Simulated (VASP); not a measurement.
# VN₂H₃Cl₂: constrained RPA: how the levels kept from screening move one pair's Coulomb integrals

VN₂H₃Cl₂, molecule in box, 8 atoms in the cell. PBE, constrained RPA for the effective Coulomb interaction; PAW potentials N_GW, V_sv_GW, Cl_GW, H_GW (PBE set).

Room added around the molecule (Å): 8; Target states: HOMO and LUMO; Empty bands asked for: 423; Cutoff of the response function (eV): 80.

## Input

INCAR.step1:
```
ALGO = Normal ; EDIFF = 1E-7
ENCUT = 420 ; GGA = PE
ISMEAR = -1 ; LASPH = T
LCHARG = F ; LWAVE = T
NELM = 150 ; PREC = Accurate
SIGMA = 0.02
```

INCAR.step2, as INCAR.step1 but for:
```
- NELM = 150
+ LOPTICS = T
+ NBANDS = 443
+ NELM = 40
+ NELMIN = 12
```

INCAR.step3:
```
ALGO = CRPA ; ENCUT = 420
ENCUTGW = 80 ; GGA = PE
ISMEAR = -1 ; LASPH = T
LCHARG = F ; LOCALIZED_BASIS = BLOCH
LWAVE = F ; NBANDS = 444
NTARGET_STATES = 20 21 ; PREC = Accurate
PRECFOCK = Fast ; SIGMA = 0.02
```

INCAR.step4, as INCAR.step3 but for:
```
+ NCRPA_BANDS = 20 21
```

INCAR.step5 to INCAR.step6 change the same tag again: NCRPA_BANDS = 19 20 21 22, 18 19 20 21 22 23.

KPOINTS:
```
k-points
0
Gamma
  1 1 1
```

POSCAR:
```
VH3N2Cl2
1.0
   10.9500000000      0.0000000000      0.0000000000
    0.0000000000     11.4000000000      0.0000000000
    0.0000000000      0.0000000000     11.2600000000
N V Cl H
2 1 2 3
Direct
    0.4449269400      0.5963947300      0.5868650100
    0.5830273900      0.4080701800      0.5428685600
    0.5055844800      0.5307631600      0.4765985700
    0.3653470300      0.4711579000      0.3550710500
    0.6346529700      0.6456666700      0.3887211400
    0.4003150600      0.6489649100      0.6449289500
    0.5865616400      0.3867192900      0.6296092300
    0.6299223700      0.3510350900      0.4910834800
```

Commands (each step's output is kept before the next begins):
```
cat potpaw_PBE.64/N_GW/POTCAR potpaw_PBE.64/V_sv_GW/POTCAR potpaw_PBE.64/Cl_GW/POTCAR potpaw_PBE.64/H_GW/POTCAR > POTCAR
cp INCAR.step1 INCAR
mpirun -np 4 vasp_std > vasp.out
cp INCAR.step2 INCAR
mpirun -np 4 vasp_std > vasp.out
cp INCAR.step3 INCAR
mpirun -np 4 vasp_std > vasp.out
rm WFULL*.tmp
cp INCAR.step4 INCAR
mpirun -np 4 vasp_std > vasp.out
rm WFULL*.tmp
cp INCAR.step5 INCAR
mpirun -np 4 vasp_std > vasp.out
rm WFULL*.tmp
cp INCAR.step6 INCAR
mpirun -np 4 vasp_std > vasp.out
```

## Result

- Smallest screened Coulomb mean in the table (eV): 6.12
- Largest (eV): 6.16

The same integrals with different levels kept from screening:

| Transitions left out of the screening | Number of target states | Screened Coulomb mean (eV) | Screened exchange between states (eV) | Bare exchange between states (eV) |
|---|---|---|---|---|
| nothing | 2 | 6.12 | 0.08 | 0.11 |
| HOMO and LUMO (bands 20 to 21) | 2 | 6.12 | 0.09 | 0.11 |
| HOMO-1 to LUMO+1 (bands 19 to 22) | 2 | 6.14 | 0.09 | 0.11 |
| HOMO-2 to LUMO+2 (bands 18 to 23) | 2 | 6.16 | 0.09 | 0.11 |

Target levels:

| Band | Energy (eV) | Occupation |
|---|---|---|
| 20 | -6.43 | 1.00 |
| 21 | -3.25 | 0.00 |

Limits: another level lies only 0.13 eV from the targets, so small changes of the settings can swap it in.

VASP 6.6.1 took 210 s on 4 cores (Intel Xeon 6975P-C (Granite Rapids)), a shared host.
